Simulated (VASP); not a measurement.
The input files of a VASP run:

File KPOINTS:
```
Automatic mesh
0
Monkhorst-Pack
11 10 5
0 0 0
```

### INCAR
```
SYSTEM = WC
PREC = Accurate
ENCUT = 520
EDIFF = 1E-6
NELM = 100
ALGO = Normal
LREAL = .FALSE.
LASPH = .TRUE.
ISMEAR = 1
SIGMA = 0.1
GGA = PE
LMAXMIX = 6
LWAVE = .FALSE.
LCHARG = .FALSE.
ISIF = 2
```

**POSCAR**
```
WC
1
    1.4550000000    -2.5201340000     0.0000000000
    1.4550000000     2.5201340000     0.0000000000
    0.0000000000     0.0000000000     2.8400000000
W C
1 1
Direct
  0.0000000000   0.0000000000   0.0000000000
  0.3333330000   0.6666670000   0.5000000000
```

POTCAR, in this order: W_sv C (PBE.64 set). Program: vasp_std.

The run wrote:

**standard output**
```
 POSCAR found type information on POSCAR W C
 POSCAR found :  2 types and       2 ions
 Reading from existing POTCAR
 Reading from existing POTCAR
 LDA part: xc-table for (Slater+PW92), standard interpolation

 -----------------------------------------------------------------------------
|                                                                             |
|           W    W    AA    RRRRR   N    N  II  N    N   GGGG   !!!           |
|           W    W   A  A   R    R  NN   N  II  NN   N  G    G  !!!           |
|           W    W  A    A  R    R  N N  N  II  N N  N  G       !!!           |
|           W WW W  AAAAAA  RRRRR   N  N N  II  N  N N  G  GGG   !            |
|           WW  WW  A    A  R   R   N   NN  II  N   NN  G    G                |
|           W    W  A    A  R    R  N    N  II  N    N   GGGG   !!!           |
|                                                                             |
|     Your reciprocal lattice and k-lattice belong to different lattice       |
|     classes:                                                                |
|                                                                             |
|        The reciprocal lattice is hexagonal,                                 |
|        whereas your k-lattice is simple monoclinic.                         |
|                                                                             |
|     Results are often still useful ...                                      |
|                                                                             |
 -----------------------------------------------------------------------------

 POSCAR, INCAR and KPOINTS ok, starting setup
 WAVECAR not read
 entering main loop
       N       E                     dE             d eps       ncg     rms          rms(c)
DAV:   1     0.110726425320E+03    0.11073E+03   -0.97518E+03  4303   0.154E+03
DAV:   2    -0.214392777787E+02   -0.13217E+03   -0.12824E+03  4865   0.381E+02
DAV:   3    -0.254826324850E+02   -0.40434E+01   -0.40021E+01  5263   0.615E+01
DAV:   4    -0.255221898761E+02   -0.39557E-01   -0.39519E-01  4700   0.642E+00
DAV:   5    -0.255225823837E+02   -0.39251E-03   -0.39250E-03  5103   0.602E-01    0.323E+01
DAV:   6    -0.225329962362E+02    0.29896E+01   -0.95043E+00  4830   0.318E+01    0.856E+00
DAV:   7    -0.224648031412E+02    0.68193E-01   -0.38915E-01  4420   0.577E+00    0.611E+00
DAV:   8    -0.224375044690E+02    0.27299E-01   -0.68272E-02  4745   0.261E+00    0.833E-01
DAV:   9    -0.224367804256E+02    0.72404E-03   -0.27995E-03  4560   0.480E-01    0.145E-01
DAV:  10    -0.224367207110E+02    0.59715E-04   -0.26253E-04  5105   0.218E-01    0.588E-02
DAV:  11    -0.224367205304E+02    0.18056E-06   -0.10587E-05  4550   0.356E-02    0.989E-03
DAV:  12    -0.224367197984E+02    0.73199E-06   -0.31941E-06  4380   0.187E-02
   1 F= -.22436720E+02 E0= -.22436649E+02  d E =-.213597E-03
```

### OUTCAR
```
------------------------ aborting loop because EDIFF is reached ----------------------------------------
  FORCE on cell =-STRESS in cart. coord.  units (eV):
  Direction    XX          YY          ZZ          XY          YZ          ZX
  --------------------------------------------------------------------------------------
  Total        0.7993326      0.7993326      0.5447024      0.0000000      0.0000000     -0.0000000
  in kB       61.4898083     61.4898120     41.9020172      0.0000000      0.0000000     -0.0000000
  external PRESSURE =      54.9605458 kB  Pullay stress =       0.0000000 kB
  volume of cell :       20.83
      direct lattice vectors                 reciprocal lattice vectors
     1.455000000 -2.520134000  0.000000000     0.343642612 -0.198402148  0.000000000
     1.455000000  2.520134000  0.000000000     0.343642612  0.198402148  0.000000000
     0.000000000  0.000000000  2.840000000     0.000000000  0.000000000  0.352112676
 POSITION                                       TOTAL-FORCE (eV/Angst)
 -----------------------------------------------------------------------------------
      0.00000      0.00000      0.00000         0.000000     -0.000000      0.000000
      1.45500      0.84005      1.42000         0.000000      0.000000      0.000000
 -----------------------------------------------------------------------------------
    total drift:                                0.000000     -0.000386      0.000000
  FREE ENERGIE OF THE ION-ELECTRON SYSTEM (eV)
  ---------------------------------------------------
  free  energy   TOTEN  =       -22.4367197984 eV

  energy  without entropy=      -22.4365062013  energy(sigma->0) =      -22.43664860
```
(Selected blocks of OUTCAR.)

### Question
Read the log: what went wrong, and how is it fixed?

### Answer
The cause: the mesh has unequal divisions along equivalent axes and breaks the lattice's symmetry. With an even number of divisions, the Monkhorst-Pack scheme also shifts the mesh off Γ along the second axis. The mesh is coarser along c too, with 5 divisions where the sound run has 10, so the differences below come from all these changes together. The run ends without an error. Against the sound run, the energy per atom (σ→0) increases by 0.005 eV/atom; the pressure rises by 0.16 GPa. To mend it, correct KPOINTS.
### KPOINTS
```
Automatic mesh
0
Gamma
11 11 10
0 0 0
```
The mended run (PBE GGA, plane waves, VASP's PBE PAW potentials (set 64)) converges, and its OSZICAR ends with
```
   1 F= -.22445934E+02 E0= -.22445974E+02  d E =0.118128E-03
```

The compound is WC in the wc structure. The cell was not relaxed at this level.
